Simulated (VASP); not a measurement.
Calculation: modified Becke-Johnson potential (mBJ), VASP's PBE PAW potentials (set 64) (plane waves; VASP).

The input files of a VASP run:

**INCAR**
```
SYSTEM = MoS2
PREC = Accurate; ENCUT = 400; LREAL = .FALSE.
LASPH = .TRUE.
EDIFF = 1E-6; NELM = 200; ALGO = Normal
LMAXMIX = 4; LMIXTAU = .TRUE.
ISMEAR = 0; SIGMA = 0.05
METAGGA = MBJ
ISIF = 0
LWAVE = .FALSE.; LCHARG = .FALSE.
```

**KPOINTS**
```
kpoints
0
gamma
 6 6 1
```

**KPOINTS_OPT**
```
k-points along high-symmetry lines
7
Line-mode
Reciprocal
  0.000000   0.000000   0.000000 ! GAMMA
  0.500000   0.000000   0.000000 ! M

  0.500000   0.000000   0.000000 ! M
  0.333333   0.333333   0.000000 ! K

  0.333333   0.333333   0.000000 ! K
  0.000000   0.000000   0.000000 ! GAMMA

  0.000000   0.000000   0.000000 ! GAMMA
  0.000000   0.000000   0.500000 ! A

  0.000000   0.000000   0.500000 ! A
  0.500000   0.000000   0.500000 ! L

  0.500000   0.000000   0.500000 ! L
  0.333333   0.333333   0.500000 ! H

  0.333333   0.333333   0.500000 ! H
  0.000000   0.000000   0.500000 ! A

  0.500000   0.000000   0.500000 ! L
  0.500000   0.000000   0.000000 ! M

  0.333333   0.333333   0.500000 ! H
  0.333333   0.333333   0.000000 ! K
```

**POSCAR**
```
MoS2
1
    3.1835248919    -0.0000000000     0.0000000000
   -1.5917624460     2.7570138902     0.0000000000
    0.0000000000     0.0000000000    22.2148806704
Mo S
2 4
Direct
  0.6666670000   0.3333330000   0.1514397323
  0.3333330000   0.6666670000   0.8485602677
  0.3333330000   0.6666670000   0.2217450934
  0.6666670000   0.3333330000   0.7782549066
  0.6666670000   0.3333330000   0.9188368333
  0.3333330000   0.6666670000   0.0811631667
```

POTCAR, in this order: Mo_sv S (PBE.64 set). Program: vasp_std. Read from the step before: WAVECAR.

Output

**OSZICAR**
```
...
DAV: 121     0.522509503270E+03    0.34668E+00   -0.16685E+00   607   0.149E+01    0.349E+00
DAV: 122     0.522696882472E+03    0.18738E+00   -0.41844E-01   450   0.597E+00    0.390E+00
DAV: 123     0.522731475230E+03    0.34593E-01   -0.76145E-01   434   0.119E+01    0.406E+00
DAV: 124     0.522747290328E+03    0.15815E-01   -0.71505E-01   441   0.147E+01    0.413E+00
DAV: 125     0.522867138615E+03    0.11985E+00   -0.95521E-01   434   0.131E+01    0.409E+00
DAV: 126     0.522762527059E+03   -0.10461E+00   -0.32453E+00   490   0.356E+01    0.429E+00
DAV: 127     0.523004700905E+03    0.24217E+00   -0.10286E+00   474   0.103E+01    0.243E+00
DAV: 128     0.523264637733E+03    0.25994E+00   -0.16360E+00   559   0.175E+01    0.230E+00
DAV: 129     0.523479866586E+03    0.21523E+00   -0.51402E-01   650   0.816E+00    0.183E+00
DAV: 130     0.523457371487E+03   -0.22495E-01   -0.22873E-01   615   0.512E+00    0.193E+00
DAV: 131     0.523778267789E+03    0.32090E+00   -0.41934E+00   434   0.384E+01    0.199E+00
DAV: 132     0.523454797051E+03   -0.32347E+00   -0.16726E+00   434   0.126E+01    0.250E+00
DAV: 133     0.524048934422E+03    0.59414E+00   -0.12320E+00   434   0.125E+01    0.209E+00
DAV: 134     0.524339015032E+03    0.29008E+00   -0.17074E+00   449   0.171E+01    0.203E+00
DAV: 135     0.524486658954E+03    0.14764E+00   -0.14945E+00   434   0.168E+01    0.207E+00
DAV: 136     0.524039529786E+03   -0.44713E+00   -0.20956E+00   441   0.230E+01    0.281E+00
DAV: 137     0.522761797913E+03   -0.12777E+01   -0.28960E+00   434   0.122E+01    0.385E+00
DAV: 138     0.522910864422E+03    0.14907E+00   -0.29922E-01   610   0.495E+00    0.346E+00
DAV: 139     0.522912249890E+03    0.13855E-02   -0.27124E-01   441   0.514E+00    0.378E+00
DAV: 140     0.523325829970E+03    0.41358E+00   -0.18016E+00   434   0.242E+01    0.336E+00
DAV: 141     0.524180354958E+03    0.85452E+00   -0.11718E+00   434   0.973E+00    0.309E+00
DAV: 142     0.524196581664E+03    0.16227E-01   -0.12429E+00   481   0.142E+01    0.361E+00
DAV: 143     0.524132190583E+03   -0.64391E-01   -0.57424E-01   503   0.117E+01    0.397E+00
DAV: 144     0.523980470015E+03   -0.15172E+00   -0.44453E-01   434   0.619E+00    0.407E+00
DAV: 145     0.524117257716E+03    0.13679E+00   -0.18145E+00   434   0.217E+01    0.412E+00
DAV: 146     0.524314872840E+03    0.19762E+00   -0.93048E-01   450   0.136E+01    0.375E+00
DAV: 147     0.524338153605E+03    0.23281E-01   -0.12693E+00   449   0.158E+01    0.326E+00
DAV: 148     0.524282786621E+03   -0.55367E-01   -0.45407E-01   505   0.773E+00    0.343E+00
DAV: 149     0.524118678219E+03   -0.16411E+00   -0.24569E-01   482   0.474E+00    0.357E+00
DAV: 150     0.524025037091E+03   -0.93641E-01   -0.11039E+00   434   0.145E+01    0.372E+00
DAV: 151     0.523887721900E+03   -0.13732E+00   -0.33596E+00   434   0.413E+01    0.406E+00
DAV: 152     0.524310658871E+03    0.42294E+00   -0.14624E+00   578   0.117E+01    0.451E+00
DAV: 153     0.524410572549E+03    0.99914E-01   -0.18021E+00   442   0.251E+01    0.468E+00
DAV: 154     0.524466420125E+03    0.55848E-01   -0.75563E-01   513   0.911E+00    0.466E+00
DAV: 155     0.524501900067E+03    0.35480E-01   -0.93593E-01   569   0.150E+01    0.469E+00
DAV: 156     0.524508816626E+03    0.69166E-02   -0.70002E-01   519   0.177E+01    0.469E+00
DAV: 157     0.524095266447E+03   -0.41355E+00   -0.14895E+00   643   0.181E+01    0.498E+00
DAV: 158     0.524514076042E+03    0.41881E+00   -0.12335E+00   597   0.147E+01    0.446E+00
DAV: 159     0.524435540261E+03   -0.78536E-01   -0.58764E-01   604   0.101E+01    0.453E+00
DAV: 160     0.524341707541E+03   -0.93833E-01   -0.64247E-01   434   0.919E+00    0.456E+00
DAV: 161     0.524232968769E+03   -0.10874E+00   -0.56717E-01   434   0.852E+00    0.451E+00
DAV: 162     0.524419024857E+03    0.18606E+00   -0.15636E+00   442   0.183E+01    0.364E+00
DAV: 163     0.524593398369E+03    0.17437E+00   -0.16676E+00   496   0.133E+01    0.311E+00
DAV: 164     0.524623306022E+03    0.29908E-01   -0.40122E-01   519   0.703E+00    0.328E+00
DAV: 165     0.524472073404E+03   -0.15123E+00   -0.47856E-01   544   0.946E+00    0.384E+00
DAV: 166     0.524411869937E+03   -0.60203E-01   -0.93169E-01   448   0.198E+01    0.395E+00
DAV: 167     0.524068723983E+03   -0.34315E+00   -0.14355E+00   512   0.110E+01    0.429E+00
DAV: 168     0.524114267070E+03    0.45543E-01   -0.37665E-01   480   0.665E+00    0.399E+00
DAV: 169     0.524385398103E+03    0.27113E+00   -0.40422E-01   457   0.693E+00    0.339E+00
DAV: 170     0.524673567792E+03    0.28817E+00   -0.12207E+00   448   0.177E+01    0.250E+00
DAV: 171     0.525176247395E+03    0.50268E+00   -0.10293E+00   456   0.102E+01    0.184E+00
DAV: 172     0.524228592335E+03   -0.94766E+00   -0.36435E+00   587   0.205E+01    0.347E+00
DAV: 173     0.524081537922E+03   -0.14705E+00   -0.66134E-01   480   0.771E+00    0.324E+00
DAV: 174     0.524006273941E+03   -0.75264E-01   -0.48303E-01   497   0.836E+00    0.347E+00
DAV: 175     0.523990892264E+03   -0.15382E-01   -0.57933E-01   434   0.815E+00    0.336E+00
DAV: 176     0.524283796820E+03    0.29290E+00   -0.89209E+00   434   0.792E+01    0.313E+00
DAV: 177     0.523906916111E+03   -0.37688E+00   -0.16735E+00   606   0.119E+01    0.283E+00
DAV: 178     0.523931705438E+03    0.24789E-01   -0.34432E-01   511   0.585E+00    0.291E+00
DAV: 179     0.524061584392E+03    0.12988E+00   -0.22409E-01   560   0.493E+00    0.261E+00
DAV: 180     0.524292694991E+03    0.23111E+00   -0.23899E-01   482   0.490E+00    0.237E+00
DAV: 181     0.524424974705E+03    0.13228E+00   -0.35090E-01   504   0.744E+00    0.237E+00
DAV: 182     0.524748488448E+03    0.32351E+00   -0.41083E+00   434   0.362E+01    0.164E+00
DAV: 183     0.524756784592E+03    0.82961E-02   -0.19928E+00   506   0.210E+01    0.181E+00
DAV: 184     0.524784932075E+03    0.28147E-01   -0.20441E+00   434   0.168E+01    0.173E+00
DAV: 185     0.524792649304E+03    0.77172E-02   -0.11679E+00   434   0.114E+01    0.180E+00
DAV: 186     0.524698805460E+03   -0.93844E-01   -0.34646E-01   434   0.590E+00    0.193E+00
DAV: 187     0.525387377764E+03    0.68857E+00   -0.21874E+00   434   0.189E+01    0.829E-01
DAV: 188     0.525449541493E+03    0.62164E-01   -0.81583E-01   434   0.116E+01    0.120E+00
DAV: 189     0.525521527598E+03    0.71986E-01   -0.42059E-01   434   0.772E+00    0.132E+00
DAV: 190     0.525532065596E+03    0.10538E-01   -0.25058E+00   481   0.374E+01    0.159E+00
DAV: 191     0.525557191075E+03    0.25125E-01   -0.31709E+00   490   0.374E+01    0.160E+00
DAV: 192     0.525326521506E+03   -0.23067E+00   -0.11994E+00   472   0.127E+01    0.171E+00
DAV: 193     0.525523199209E+03    0.19668E+00   -0.17515E+01   434   0.123E+02    0.159E+00
DAV: 194     0.525486888728E+03   -0.36310E-01   -0.30142E+00   473   0.363E+01    0.159E+00
DAV: 195     0.525298248021E+03   -0.18864E+00   -0.33817E+00   474   0.274E+01    0.171E+00
DAV: 196     0.525380617018E+03    0.82369E-01   -0.10610E+00   434   0.119E+01    0.160E+00
DAV: 197     0.525087500773E+03   -0.29312E+00   -0.25360E+00   434   0.297E+01    0.178E+00
DAV: 198     0.525007938760E+03   -0.79562E-01   -0.72029E-01   514   0.998E+00    0.170E+00
DAV: 199     0.524855706317E+03   -0.15223E+00   -0.14564E+00   442   0.164E+01    0.215E+00
DAV: 200     0.524788339594E+03   -0.67367E-01   -0.38443E-01   458   0.637E+00
   1 F= 0.52478834E+03 E0= 0.52478834E+03  d E =-.194689E-23
       N       E                     dE             ncg
       N       E                     dE             ncg
       N       E                     dE             ncg
       N       E                     dE             ncg
       N       E                     dE             ncg
       N       E                     dE             ncg
       N       E                     dE             ncg
       N       E                     dE             ncg
       N       E                     dE             ncg
```

OUTCAR:
```
------------------------ aborting loop EDIFF was not reached (unconverged)  ----------------------------
  volume of cell :      194.98
      direct lattice vectors                 reciprocal lattice vectors
     3.183524892  0.000000000  0.000000000     0.314117224  0.181355633  0.000000000
    -1.591762446  2.757013890  0.000000000     0.000000000  0.362711267  0.000000000
     0.000000000  0.000000000 22.214880670     0.000000000  0.000000000  0.045014872
 POSITION                                       TOTAL-FORCE (eV/Angst)
 -----------------------------------------------------------------------------------
      1.59176      0.91900      3.36422         0.000000      0.000000     -0.540343
     -0.00000      1.83801     18.85067        -0.000000     -0.000000      0.540343
     -0.00000      1.83801      4.92604         0.000000      0.000000    -10.918523
      1.59176      0.91900     17.28884         0.000000     -0.000000     10.918523
      1.59176      0.91900     20.41185         0.000000      0.000000     -7.985300
     -0.00000      1.83801      1.80303         0.000000     -0.000000      7.985300
 -----------------------------------------------------------------------------------
    total drift:                                0.000000     -0.000000     -0.000000
  FREE ENERGIE OF THE ION-ELECTRON SYSTEM (eV)
  ---------------------------------------------------
  free  energy   TOTEN  =       524.7883395944 eV

  energy  without entropy=      524.7883395944  energy(sigma->0) =      524.78833959

     CMBJ =    1.0000

     CMBJA=   -0.0120

     CMBJB=    1.0230

     CMBJE=    0.5000

    CMBJ =    2.0000
```
(Selected blocks of OUTCAR.)

stdout:
```
...
DAV: 200     0.524788339594E+03   -0.67367E-01   -0.38443E-01   458   0.637E+00

 -----------------------------------------------------------------------------
|                                                                             |
|           W    W    AA    RRRRR   N    N  II  N    N   GGGG   !!!           |
|           W    W   A  A   R    R  NN   N  II  NN   N  G    G  !!!           |
|           W    W  A    A  R    R  N N  N  II  N N  N  G       !!!           |
|           W WW W  AAAAAA  RRRRR   N  N N  II  N  N N  G  GGG   !            |
|           WW  WW  A    A  R   R   N   NN  II  N   NN  G    G                |
|           W    W  A    A  R    R  N    N  II  N    N   GGGG   !!!           |
|                                                                             |
|     The electronic self-consistency was not achieved in the given           |
|     number of steps (NELM). The forces and other quantities evaluated       |
|     might not be reliable so examine the results carefully. If you find     |
|     spurious results, we suggest increasing NELM, if you were close to      |
|     convergence or switching to a different ALGO or adjusting the           |
|     density mixing parameters otherwise.                                    |
|                                                                             |
 -----------------------------------------------------------------------------

   1 F= 0.52478834E+03 E0= 0.52478834E+03  d E =-.194689E-23
 Start KPOINTS_OPT (optional k-point list driver)
k-point batch [1-7\63]
       N       E                     dE             ncg
k-point batch [8-14\63]
       N       E                     dE             ncg
k-point batch [15-21\63]
       N       E                     dE             ncg
k-point batch [22-28\63]
       N       E                     dE             ncg
k-point batch [29-35\63]
       N       E                     dE             ncg
k-point batch [36-42\63]
       N       E                     dE             ncg
k-point batch [43-49\63]
       N       E                     dE             ncg
k-point batch [50-56\63]
       N       E                     dE             ncg
k-point batch [57-63\63]
       N       E                     dE             ncg
```

Convergence was not reached.

mBJ is a potential without an energy functional, so its total energies and forces have no meaning. Its parameter c is an average over the whole cell, which is ill-defined with vacuum; here c ended at 2.0. The levels of this unconverged run can't be trusted either. The cell holds a wide vacuum, so values per volume refer to the whole cell.

The cell is a sheet with vacuum, built from a database entry that may be metastable or hypothetical. The cell's shape comes from a PBE relaxation.
